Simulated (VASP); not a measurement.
Output of a VASP run:

File OSZICAR:
```
       N       E                     dE             d eps       ncg     rms          rms(c)
DAV:   1     0.536096827172E+02    0.53610E+02   -0.86265E+03   696   0.133E+03
DAV:   2    -0.186731026075E+02   -0.72283E+02   -0.66553E+02   884   0.245E+02
DAV:   3    -0.218208199777E+02   -0.31477E+01   -0.31246E+01   896   0.465E+01
DAV:   4    -0.219268049358E+02   -0.10598E+00   -0.10591E+00   976   0.768E+00
DAV:   5    -0.219278738245E+02   -0.10689E-02   -0.10688E-02   852   0.781E-01    0.281E+01
DAV:   6    -0.197755537741E+02    0.21523E+01   -0.15275E+00   812   0.894E+00    0.288E+01
DAV:   7    -0.182387504113E+02    0.15368E+01   -0.52698E+00   844   0.153E+01    0.298E+01
DAV:   8    -0.198086316532E+02   -0.15699E+01   -0.57898E+00   812   0.149E+01    0.818E+00
DAV:   9    -0.182184833399E+02    0.15901E+01   -0.77063E+00   808   0.176E+01    0.195E+00
DAV:  10    -0.182136796648E+02    0.48037E-02   -0.31999E-01   876   0.466E+00    0.394E+00
DAV:  11    -0.182209573382E+02   -0.72777E-02   -0.90583E-03   968   0.690E-01    0.445E+00
DAV:  12    -0.182032736109E+02    0.17684E-01   -0.27954E-02   816   0.143E+00    0.698E-01
DAV:  13    -0.182002038067E+02    0.30698E-02   -0.93381E-03   988   0.731E-01    0.682E-01
DAV:  14    -0.182004165768E+02   -0.21277E-03   -0.39851E-04   788   0.193E-01    0.644E-01
DAV:  15    -0.182002669826E+02    0.14959E-03   -0.12681E-04   744   0.125E-01    0.255E-01
DAV:  16    -0.181999976358E+02    0.26935E-03   -0.80222E-04   920   0.203E-01    0.617E-02
DAV:  17    -0.182000018046E+02   -0.41688E-05   -0.27297E-05   808   0.537E-02    0.745E-02
DAV:  18    -0.181999993674E+02    0.24372E-05   -0.13237E-05   748   0.379E-02    0.299E-02
DAV:  19    -0.181999980740E+02    0.12935E-05   -0.81108E-06  1012   0.244E-02    0.196E-02
DAV:  20    -0.181999981903E+02   -0.11636E-06   -0.29433E-07   384   0.564E-03
   1 F= -.18199998E+02 E0= -.18199998E+02  d E =-.203534E-06
```

### OUTCAR
```
------------------------ aborting loop because EDIFF is reached ----------------------------------------
  FORCE on cell =-STRESS in cart. coord.  units (eV):
  Direction    XX          YY          ZZ          XY          YZ          ZX
  --------------------------------------------------------------------------------------
  Total       -1.2318056     -1.2318056     -1.2318056     -0.0000000     -0.0000000      0.0000000
  in kB      -64.0107298    -64.0107298    -64.0107298     -0.0000000     -0.0000000      0.0000000
  external PRESSURE =     -64.0107298 kB  Pullay stress =       0.0000000 kB
  volume of cell :       30.83
      direct lattice vectors                 reciprocal lattice vectors
     0.000000000  2.488800000  2.488800000    -0.200900032  0.200900032  0.200900032
     2.488800000  0.000000000  2.488800000     0.200900032 -0.200900032  0.200900032
     2.488800000  2.488800000  0.000000000     0.200900032  0.200900032 -0.200900032
 POSITION                                       TOTAL-FORCE (eV/Angst)
 -----------------------------------------------------------------------------------
      0.00000      0.00000      0.00000         0.000000     -0.000000      0.000000
      2.48880      2.48880      2.48880         0.000000      0.000000     -0.000000
 -----------------------------------------------------------------------------------
    total drift:                                0.000000      0.000000      0.000000
  FREE ENERGIE OF THE ION-ELECTRON SYSTEM (eV)
  ---------------------------------------------------
  free  energy   TOTEN  =       -18.1999981903 eV

  energy  without entropy=      -18.1999979868  energy(sigma->0) =      -18.19999809
```
(Selected blocks of OUTCAR.)

File POSCAR:
```
YN
1
    0.0000000000     2.4888000000     2.4888000000
    2.4888000000     0.0000000000     2.4888000000
    2.4888000000     2.4888000000     0.0000000000
Y N
1 1
Direct
  0.0000000000   0.0000000000   0.0000000000
  0.5000000000   0.5000000000   0.5000000000
```

Question: Write an INCAR and KPOINTS that could have produced this output.

Answer: This is not unique; one that fits is the input of the run itself, PBE GGA, plane waves, VASP's PBE PAW potentials (set 64).

### INCAR
```
# general
SYSTEM  = YN
PREC    = Accurate
ENCUT   = 520
LREAL   = F
LASPH   = T

# electronic loop
EDIFF   = 1E-6
NELM    = 100
ALGO    = Normal
IMIX    = 4
AMIX    = 0.1
BMIX    = 1.0
LMAXMIX = 4

# smearing
ISMEAR  = 0
SIGMA   = 0.05

# functional
GGA     = PE

# ions
ISIF    = 2

# output
LWAVE   = F
LCHARG  = F
```

File KPOINTS:
```
kpoints
0
Gamma
 8 8 8
```

POTCAR, in this order: Y_sv N (PBE.64 set). Program: vasp_std.

The compound is YN in the rock salt structure. The cell was not relaxed at this level. The run is one of a series of settings (AMIX = 0.1, BMIX = 1.0, IMIX = 4 against the base run), some of them coarse on purpose.
